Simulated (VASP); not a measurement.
# Li (Im-3m) in VASP: notebook

One crystal, Li, is run at these levels: LDA; tasks: single point.

All numbers are computed with VASP 6.6.1; they aren't measurements. Logs are shortened: lines on timing, memory, paths and dates and some standing lists are left out, and cuts for length are marked.

### 1 The crystal as given

The structure is cubic, space group Im-3m (No. 229). The conventional cell has a = 3.363 Å, b = 3.363 Å, c = 3.363 Å, α = 90.00°, β = 90.00°, γ = 90.00°. Li (site symmetry m-3m) has 8 Li at 2.91 Å as nearest neighbours.

### 2 Single point, LDA

INCAR reads:

```
PREC = Accurate ; ENCUT = 520
EDIFF = 1E-6 ; ISMEAR = 0
SIGMA = 0.03 ; LREAL = False
LASPH = True ; NELM = 80
ALGO = Normal ; ISIF = 2
LWAVE = False ; LCHARG = False
NBANDS = 8
```

KPOINTS reads:

```
Automatic mesh
0
Gamma
  13 13 13
```

POSCAR reads:

```
Li
1.0
   -1.6816320888      1.6816320888      1.6816320888
    1.6816320888     -1.6816320888      1.6816320888
    1.6816320888      1.6816320888     -1.6816320888
Li
1
Direct
    0.0000000000      0.0000000000      0.0000000000
```

Potentials or basis: VASP PAW LDA potentials, release 64 (Li_sv).

Launch:

```sh
$ cat potpaw_LDA.64/Li_sv/POTCAR > POTCAR
$ mpirun -np 1 vasp_std > vasp.out
```

OUTCAR:

```text
PREC = Accurate
   ENCUT = 520
   EDIFF = 1E-6
   ISMEAR = 0
   LREAL = False
   LASPH = True
   NELM = 80
   ISIF = 2

 ion  position               nearest neighbor table
   1  0.000  0.000  0.000-

  LATTYP: Found a body centered cubic cell.
 ALAT       =     3.3632641776

  Lattice vectors:

 A1 = (  -1.6816320888,   1.6816320888,   1.6816320888)
 A2 = (   1.6816320888,  -1.6816320888,   1.6816320888)
 A3 = (   1.6816320888,   1.6816320888,  -1.6816320888)

Analysis of symmetry for initial positions (statically):
=====================================================================
 Subroutine PRICEL returns:
 Original cell was already a primitive cell.

 Routine SETGRP: Setting up the symmetry group for a
 body centered cubic supercell.

 Subroutine GETGRP returns: Found 48 space group operations
 (whereof 48 operations were pure point group operations)
 out of a pool of 48 trial point group operations.

The static configuration has the point symmetry O_h .

Analysis of symmetry for dynamics (positions and initial velocities):
=====================================================================
 Subroutine PRICEL returns:
 Original cell was already a primitive cell.

 Routine SETGRP: Setting up the symmetry group for a
 body centered cubic supercell.

 Subroutine GETGRP returns: Found 48 space group operations
 (whereof 48 operations were pure point group operations)
 out of a pool of 48 trial point group operations.

The dynamic configuration has the point symmetry O_h .

 Subroutine INISYM returns: Found 48 space group operations
 (whereof 48 operations are pure point group operations),
 and found     1 'primitive' translations

----------------------------------------------------------------------------------------

                                     Primitive cell

  volume of cell :      19.0219

  direct lattice vectors                    reciprocal lattice vectors
    -1.681632089  1.681632089  1.681632089     0.000000000  0.297330197  0.297330197
     1.681632089 -1.681632089  1.681632089     0.297330197  0.000000000  0.297330197
     1.681632089  1.681632089 -1.681632089     0.297330197  0.297330197  0.000000000

  length of vectors
     2.912672217  2.912672217  2.912672217     0.420488397  0.420488397  0.420488397

  position of ions in fractional coordinates (direct lattice)
     0.000000000  0.000000000  0.000000000

  ion indices of the primitive-cell ions
   primitive index   ion index
                 1           1

----------------------------------------------------------------------------------------

 KPOINTS: Automatic mesh

Automatic generation of k-mesh.
 Grid dimensions read from file:
 generate k-points for:   13   13   13

 Generating k-lattice:

  Cartesian coordinates                     Fractional coordinates (reciprocal lattice)
     0.000000000  0.022871554  0.022871554     0.076923077  0.000000000  0.000000000
     0.022871554  0.000000000  0.022871554     0.000000000  0.076923077  0.000000000
     0.022871554  0.022871554  0.000000000     0.000000000  0.000000000  0.076923077

  Length of vectors
     0.032345261  0.032345261  0.032345261

  Shift w.r.t. Gamma in fractional coordinates (k-lattice)
     0.000000000  0.000000000  0.000000000

 Subroutine IBZKPT returns following result:
 ===========================================

 Found     84 irreducible k-points:

 Following reciprocal coordinates:
            Coordinates               Weight
  0.000000  0.000000  0.000000      1.000000
  0.076923  0.000000  0.000000     12.000000
  0.153846  0.000000  0.000000     12.000000
  0.230769  0.000000  0.000000     12.000000
  0.307692  0.000000  0.000000     12.000000
  0.384615  0.000000  0.000000     12.000000
[... 16 lines left out ...]
  0.153846  0.076923  0.076923     24.000000
  0.230769  0.076923  0.076923     24.000000
 [... further k-points ...]
   k-points           NKPTS =     84   k-points in BZ     NKDIM =     84   number of bands    NBANDS=      8
   number of dos      NEDOS =    301   number of ions     NIONS =      1
   total plane-waves  NPLWV =  13824
   dimension x,y,z NGX =    24 NGY =   24 NGZ =   24
   dimension x,y,z NGXF=    48 NGYF=   48 NGZF=   48
   ions per type =               1
   NGX,Y,Z   is equivalent  to a cutoff of  13.70, 13.70, 13.70 a.u.
   NGXF,Y,Z  is equivalent  to a cutoff of  27.40, 27.40, 27.40 a.u.
 SYSTEM =  unknown system
   PREC   = accura    normal or accurate (medium, high low for compatibility)
   ISTART =      0    job   : 0-new  1-cont  2-samecut
   ICHARG =      2    charge: 1-file 2-atom 10-const
   ISPIN  =      1    spin polarized calculation?
   LNONCOLLINEAR =      F non collinear calculations
   LSORBIT =      F    spin-orbit coupling
   LASPH  =      T    aspherical Exc in radial PAW
   ENCUT  =  520.0 eV  38.22 Ry    6.18 a.u.   5.42  5.42  5.42*2*pi/ulx,y,z
   NELM   =     80;   NELMIN=  2; NELMDL= -5     # of ELM steps
   EDIFF  = 0.1E-05   stopping-criterion for ELM
   LREAL  =      F    real-space projection
   EDIFFG = 0.1E-04   stopping-criterion for IOM
   NSW    =      0    number of steps for IOM
   IBRION =     -1    ionic relax: 0-MD 1-quasi-New 2-CG
   NFREE  =      0    steps in history (QN), initial steepest desc. (CG)
   ISIF   =      2    stress and relaxation
   ISYM   =      2    0-nonsym 1-usesym 2-fastsym
   POTIM  = 0.5000    time-step for ionic-motion
   TEBEG  =    0.0;   TEEND  =   0.0 temperature during run
   PSTRESS=    0.0 pullay stress
   NELECT =       3.0000    total number of electrons
   NUPDOWN=      -1.0000    fix difference up-down
   EMIN   =  10.00;   EMAX   =-10.00  energy-range for DOS
   EFERMI =   0.00;   METHOD = LEGACY
   ISMEAR =     0;   SIGMA  =   0.03  broadening in eV -4-tet -1-fermi 0-gaus
   EFERMI_NEDOS =   21; number of points for ismear=-14 and -15
   IALGO  =     38    algorithm
   IMIX   =      4    mixing-type and parameters
     AMIX     =   0.40;   BMIX     =  1.00
     AMIX_MAG =   1.60;   BMIX_MAG =  1.00
  volume/ion in A,a.u.               =      19.02       128.37
  Fermi-wavevector in a.u.,A,eV,Ry     =   0.884500  1.671462 10.644374  0.782339
  Thomas-Fermi vector in A             =   2.005408
   LORBIT       =      0    0 simple, 1 ext, 2 COOP (PROOUT), +10 PAW based schemes
   GGA     = CA    functional components
   LHFCALC =     F    Hartree Fock is set to
   AEXX    =    0.0000 exact exchange contribution
   IVDW    =     0    specifies the selected vdW correction
   LEPSILON=     F    determine dielectric tensor
   LRPA    =     F    only Hartree local field effects (RPA)
 non-spin polarized calculation
 Gauss-broadening in eV      SIGMA  =   0.03
  energy-cutoff  :      520.00
  volume of cell :       19.02
 maximum number of plane-waves:       533
 NGX is ok and might be reduce to    24
   NGX = 11   NGY = 11   NGZ = 11

 number of electron       3.0000006 magnetization

 Free energy of the ion-electron system (eV)
  ---------------------------------------------------
  ext. energy  EPLUGINS =         0.00000000
  ---------------------------------------------------
  free energy    TOTEN  =        -2.04588438 eV

  energy without entropy =       -2.04553700  energy(sigma->0) =       -2.04571069

 E-fermi :   0.8272     XC(G=0):  -7.3063

 val. band max:        0.8091542956   @ k =  -0.3846   0.4615   0.0769
 cond. band min:       0.8319036662   @ k =   0.4615   0.0000   0.0000
 fundamental gap:      0.0227493706
 Fermi energy:         0.8272371664

 k-point     1 :       0.0000    0.0000    0.0000
  band No.  band energies     occupation
      1     -44.7421      2.00000
      2      -2.7877      2.00000
      3      15.7935      0.00000
      4      15.7935      0.00000
      5      15.7935      0.00000
      6      20.9537      0.00000
      7      20.9537      0.00000
      8      20.9537      0.00000

 k-point     2 :       0.0769    0.0000    0.0000
  band No.  band energies     occupation
      1     -44.7406      2.00000
      2      -2.6755      2.00000
      3      15.0416      0.00000
      4      15.2459      0.00000
      5      15.6004      0.00000
      6      19.4501      0.00000
      7      19.6666      0.00000
      8      21.1221      0.00000

 k-point     3 :       0.1538    0.0000    0.0000
  band No.  band energies     occupation
      1     -44.7361      2.00000
      2      -2.3381      2.00000
      3      12.9608      0.00000
      4      14.1822      0.00000
      5      15.0737      0.00000
      6      18.1539      0.00000
      7      18.4371      0.00000
      8      20.8005      0.00000

 k-point     4 :       0.2308    0.0000    0.0000
  band No.  band energies     occupation
      1     -44.7298      2.00000
      2      -1.7760      2.00000
      3      10.4473      0.00000
      4      13.1499      0.00000
      5      14.3920      0.00000
      6      16.9155      0.00000
      7      18.1964      0.00000
      8      21.1200      0.00000

 k-point     5 :       0.3077    0.0000    0.0000
  band No.  band energies     occupation
      1     -44.7232      2.00000
      2      -0.9976      2.00000
      3       8.0553      0.00000
      4      12.3222      0.00000
      5      13.7556      0.00000
      6      15.9810      0.00000
      7      18.2885      0.00000
      8      21.9107      0.00000
[... 177 lines left out ...]
 k-point    22 :       0.0769    0.0769    0.0769
  band No.  band energies     occupation
      1     -44.7335      2.00000
      2      -2.1133      2.00000
      3      13.0127      0.00000
      4      13.0127      0.00000
      5      13.1639      0.00000
      6      18.8377      0.00000
      7      18.8377      0.00000
      8      22.4244      0.00000

 k-point    23 :       0.1538    0.0769    0.0769
  band No.  band energies     occupation
      1     -44.7279      2.00000
      2      -1.5500      2.00000
      3      10.5112      0.00000
      4      11.9760      0.00000
      5      12.3280      0.00000
      6      18.9342      0.00000
      7      19.1534      0.00000
      8      22.2895      0.00000

 k-point    24 :       0.2308    0.0769    0.0769
  band No.  band energies     occupation
      1     -44.7219      2.00000
      2      -0.7660      2.00000
      3       8.1188      0.00000
      4      11.1446      0.00000
      5      11.6706      0.00000
      6      18.7349      0.00000
      7      19.4208      0.00000
      8      22.6142      0.00000

 [... further k-points ...]
[... 5 lines left out ...]
  --------------------------------------------------------------------------------------
  -------------------------------------------------------------------------------------
  Total       -0.0179750     -0.0179750     -0.0179750     -0.0000000     -0.0000000     -0.0000000
  in kB       -1.5140046     -1.5140046     -1.5140046     -0.0000000     -0.0000000     -0.0000000
  external PRESSURE =      -1.5140046 kB  Pullay stress =       0.0000000 kB

 VOLUME and BASIS-vectors are now :
 -----------------------------------------------------------------------------
  energy-cutoff  :      520.00
  volume of cell :       19.02
      direct lattice vectors                 reciprocal lattice vectors
    -1.681632089  1.681632089  1.681632089     0.000000000  0.297330197  0.297330197
     1.681632089 -1.681632089  1.681632089     0.297330197  0.000000000  0.297330197
     1.681632089  1.681632089 -1.681632089     0.297330197  0.297330197  0.000000000

 POSITION                                       TOTAL-FORCE (eV/Angst)
 -----------------------------------------------------------------------------------
      0.00000      0.00000      0.00000         0.000000     -0.000000      0.000000
 -----------------------------------------------------------------------------------
    total drift:                               -0.000000      0.000000      0.000000

  FREE ENERGIE OF THE ION-ELECTRON SYSTEM (eV)
  ---------------------------------------------------
  free  energy   TOTEN  =        -2.0458843834 eV

  energy  without entropy=       -2.0455370030  energy(sigma->0) =       -2.04571069
```

Run time: 5.4 s. Hardware: 1 thread of Intel Xeon Platinum 8259CL at 2.50GHz (Skylake/Cascade Lake), shared host; peak memory 0.12 GiB.

Results:

```yaml
Free_energy: -2.0459 eV
Band_gap_on_the_k_mesh: none (metal or under the smearing width)
```

Levels at points of the mesh, in eV from the Fermi level:
```csv
k point,band 1,band 2,band 3,band 4,band 5
"(0.00, 0.00, 0.00)",-45.57,-3.61,14.97,14.97,14.97
```

Caveat: the cutoff is under 1.25 times the usual one of these potentials, so pressure, stress and relaxed cells hold a basis-set (Pulay) error.

(Part 1 of 2 ends here.)
